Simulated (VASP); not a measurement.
These are PBE GGA, VASP's PBE PAW potentials (set 64) (plane waves; VASP) values and carry that method's errors.

Input for VASP

KPOINTS:
```
Automatic mesh
0
Gamma
7 7 7
0 0 0
```

File POSCAR:
```
EuS
1.0
  0.0000000000   3.0447000000   3.0447000000
  3.0447000000   0.0000000000   3.0447000000
  3.0447000000   3.0447000000   0.0000000000
Eu S
1 1
Cartesian
  0.0000000000   0.0000000000   0.0000000000
  3.0447000000   3.0447000000   3.0447000000
```

INCAR:
```
ALGO = Normal
AMIX = 0.1
BMIX = 1.0
EDIFF = 1E-6
ENCUT = 400
GGA = PE
IMIX = 1
ISIF = 2
ISMEAR = 0
LASPH = T
LCHARG = F
LMAXMIX = 6
LREAL = F
LWAVE = F
NELM = 100
PREC = Accurate
SIGMA = 0.05
SYSTEM = EuS
```

POTCAR, in this order: Eu_2 S (PBE.64 set). Program: vasp_std.

The resulting files:

OSZICAR:
```
       N       E                     dE             d eps       ncg     rms          rms(c)
DAV:   1     0.657212404992E+02    0.65721E+02   -0.52575E+03   448   0.912E+02
DAV:   2    -0.414783816930E+01   -0.69869E+02   -0.65826E+02   643   0.268E+02
DAV:   3    -0.107520868913E+02   -0.66042E+01   -0.64301E+01   737   0.627E+01
DAV:   4    -0.108652218790E+02   -0.11313E+00   -0.11298E+00   680   0.735E+00
DAV:   5    -0.108679095210E+02   -0.26876E-02   -0.26868E-02   735   0.105E+00    0.108E+01
DAV:   6    -0.107357422611E+02    0.13217E+00   -0.65028E-02   696   0.141E+00    0.999E+00
DAV:   7    -0.106524942132E+02    0.83248E-01   -0.45953E-02   706   0.120E+00    0.929E+00
DAV:   8    -0.106009915046E+02    0.51503E-01   -0.28837E-02   704   0.961E-01    0.860E+00
DAV:   9    -0.105696159171E+02    0.31376E-01   -0.18446E-02   720   0.766E-01    0.795E+00
DAV:  10    -0.105509278571E+02    0.18688E-01   -0.11746E-02   725   0.613E-01    0.731E+00
DAV:  11    -0.105401751274E+02    0.10753E-01   -0.75334E-03   728   0.496E-01    0.671E+00
DAV:  12    -0.105343325303E+02    0.58426E-02   -0.48051E-03   725   0.402E-01    0.613E+00
DAV:  13    -0.105314837038E+02    0.28488E-02   -0.30836E-03   728   0.327E-01    0.560E+00
DAV:  14    -0.105304245002E+02    0.10592E-02   -0.19839E-03   757   0.269E-01    0.510E+00
DAV:  15    -0.105304026869E+02    0.21813E-04   -0.12780E-03   760   0.222E-01    0.463E+00
DAV:  16    -0.105309535619E+02   -0.55088E-03   -0.83700E-04   781   0.185E-01    0.420E+00
DAV:  17    -0.105317930759E+02   -0.83951E-03   -0.55078E-04   792   0.155E-01    0.380E+00
DAV:  18    -0.105327502287E+02   -0.95715E-03   -0.37111E-04   797   0.133E-01    0.344E+00
DAV:  19    -0.105337253176E+02   -0.97509E-03   -0.25294E-04   781   0.114E-01    0.311E+00
DAV:  20    -0.105346623102E+02   -0.93699E-03   -0.17759E-04   789   0.986E-02    0.281E+00
DAV:  21    -0.105355321294E+02   -0.86982E-03   -0.12655E-04   762   0.863E-02    0.253E+00
DAV:  22    -0.105363218916E+02   -0.78976E-03   -0.92966E-05   741   0.762E-02    0.228E+00
DAV:  23    -0.105370284051E+02   -0.70651E-03   -0.70188E-05   738   0.676E-02    0.205E+00
DAV:  24    -0.105376539457E+02   -0.62554E-03   -0.53969E-05   738   0.605E-02    0.185E+00
DAV:  25    -0.105382036708E+02   -0.54973E-03   -0.42404E-05   727   0.545E-02    0.166E+00
DAV:  26    -0.105386841470E+02   -0.48048E-03   -0.34039E-05   719   0.493E-02    0.149E+00
DAV:  27    -0.105391024044E+02   -0.41826E-03   -0.27726E-05   727   0.447E-02    0.134E+00
DAV:  28    -0.105394653802E+02   -0.36298E-03   -0.22848E-05   711   0.408E-02    0.121E+00
DAV:  29    -0.105397796353E+02   -0.31426E-03   -0.19087E-05   727   0.373E-02    0.108E+00
DAV:  30    -0.105400512123E+02   -0.27158E-03   -0.16008E-05   711   0.342E-02    0.972E-01
DAV:  31    -0.105402855632E+02   -0.23435E-03   -0.13558E-05   727   0.314E-02    0.873E-01
DAV:  32    -0.105404875577E+02   -0.20199E-03   -0.11493E-05   708   0.288E-02    0.784E-01
DAV:  33    -0.105406614969E+02   -0.17394E-03   -0.98051E-06   703   0.265E-02    0.703E-01
DAV:  34    -0.105408111634E+02   -0.14967E-03   -0.83732E-06   708   0.244E-02    0.631E-01
DAV:  35    -0.105409398611E+02   -0.12870E-03   -0.71637E-06   703   0.224E-02    0.566E-01
DAV:  36    -0.105410504679E+02   -0.11061E-03   -0.61407E-06   708   0.207E-02    0.508E-01
DAV:  37    -0.105411454828E+02   -0.95015E-04   -0.52619E-06   683   0.190E-02    0.456E-01
DAV:  38    -0.105412270714E+02   -0.81589E-04   -0.45315E-06   702   0.176E-02    0.409E-01
DAV:  39    -0.105412971073E+02   -0.70036E-04   -0.38772E-06   666   0.162E-02    0.367E-01
DAV:  40    -0.105413572069E+02   -0.60100E-04   -0.33416E-06   678   0.149E-02    0.329E-01
DAV:  41    -0.105414087667E+02   -0.51560E-04   -0.28757E-06   655   0.138E-02    0.296E-01
DAV:  42    -0.105414529892E+02   -0.44223E-04   -0.24810E-06   662   0.128E-02    0.265E-01
DAV:  43    -0.105414909107E+02   -0.37921E-04   -0.21240E-06   625   0.118E-02    0.238E-01
DAV:  44    -0.105415234214E+02   -0.32511E-04   -0.18295E-06   613   0.109E-02    0.213E-01
DAV:  45    -0.105415512876E+02   -0.27866E-04   -0.15884E-06   587   0.101E-02    0.192E-01
DAV:  46    -0.105415751696E+02   -0.23882E-04   -0.13584E-06   542   0.939E-03    0.172E-01
DAV:  47    -0.105415956331E+02   -0.20464E-04   -0.11759E-06   537   0.873E-03    0.154E-01
DAV:  48    -0.105416131658E+02   -0.17533E-04   -0.99854E-07   515   0.802E-03    0.139E-01
DAV:  49    -0.105416281848E+02   -0.15019E-04   -0.86229E-07   504   0.742E-03    0.124E-01
DAV:  50    -0.105416410487E+02   -0.12864E-04   -0.73342E-07   487   0.679E-03    0.112E-01
DAV:  51    -0.105416520638E+02   -0.11015E-04   -0.62911E-07   512   0.628E-03    0.100E-01
DAV:  52    -0.105416614933E+02   -0.94296E-05   -0.53054E-07   423   0.582E-03    0.901E-02
DAV:  53    -0.105416695633E+02   -0.80700E-05   -0.47788E-07   410   0.581E-03    0.809E-02
DAV:  54    -0.105416764679E+02   -0.69046E-05   -0.42438E-07   397   0.568E-03    0.728E-02
DAV:  55    -0.105416823766E+02   -0.59087E-05   -0.41520E-07   370   0.560E-03    0.653E-02
DAV:  56    -0.105416874338E+02   -0.50573E-05   -0.32710E-07   366   0.483E-03    0.587E-02
DAV:  57    -0.105416917593E+02   -0.43254E-05   -0.26298E-07   345   0.438E-03    0.528E-02
DAV:  58    -0.105416954582E+02   -0.36990E-05   -0.24632E-07   352   0.434E-03    0.475E-02
DAV:  59    -0.105416986202E+02   -0.31619E-05   -0.20919E-07   289   0.405E-03    0.426E-02
DAV:  60    -0.105417013230E+02   -0.27028E-05   -0.19376E-07   346   0.402E-03    0.383E-02
DAV:  61    -0.105417036329E+02   -0.23099E-05   -0.15591E-07   297   0.358E-03    0.345E-02
DAV:  62    -0.105417056049E+02   -0.19720E-05   -0.13009E-07   265   0.363E-03    0.311E-02
DAV:  63    -0.105417072875E+02   -0.16826E-05   -0.12810E-07   263   0.410E-03    0.280E-02
DAV:  64    -0.105417087234E+02   -0.14360E-05   -0.13179E-07   287   0.447E-03    0.253E-02
DAV:  65    -0.105417099489E+02   -0.12254E-05   -0.12495E-07   265   0.472E-03    0.228E-02
DAV:  66    -0.105417109951E+02   -0.10463E-05   -0.12238E-07   271   0.487E-03    0.205E-02
DAV:  67    -0.105417118882E+02   -0.89310E-06   -0.11611E-07   262   0.496E-03
   1 F= -.10541712E+02 E0= -.10541712E+02  d E =-.644172E-16
```

File OUTCAR:
```
------------------------ aborting loop because EDIFF is reached ----------------------------------------
  FORCE on cell =-STRESS in cart. coord.  units (eV):
  Direction    XX          YY          ZZ          XY          YZ          ZX
  --------------------------------------------------------------------------------------
  Total       -1.7163492     -1.7163492     -1.7163492      0.0000000      0.0000000     -0.0000000
  in kB      -48.7138800    -48.7138800    -48.7138800      0.0000000      0.0000000     -0.0000000
  external PRESSURE =     -48.7138800 kB  Pullay stress =       0.0000000 kB
  volume of cell :       56.45
      direct lattice vectors                 reciprocal lattice vectors
     0.000000000  3.044700000  3.044700000    -0.164219792  0.164219792  0.164219792
     3.044700000  0.000000000  3.044700000     0.164219792 -0.164219792  0.164219792
     3.044700000  3.044700000  0.000000000     0.164219792  0.164219792 -0.164219792
  FREE ENERGIE OF THE ION-ELECTRON SYSTEM (eV)
  ---------------------------------------------------
  free  energy   TOTEN  =       -10.5417118882 eV

  energy  without entropy=      -10.5417118882  energy(sigma->0) =      -10.54171189
```
(Selected blocks of OUTCAR.)

The 4f electrons are frozen in the core of the lanthanide potential, so 4f levels, which can set the real gap, and their magnetism are missing.

The compound is EuS in the rock salt structure. The cell was not relaxed at this level. The run is one of a series of settings (AMIX = 0.1, BMIX = 1.0, IMIX = 1 against the base run), some of them coarse on purpose.
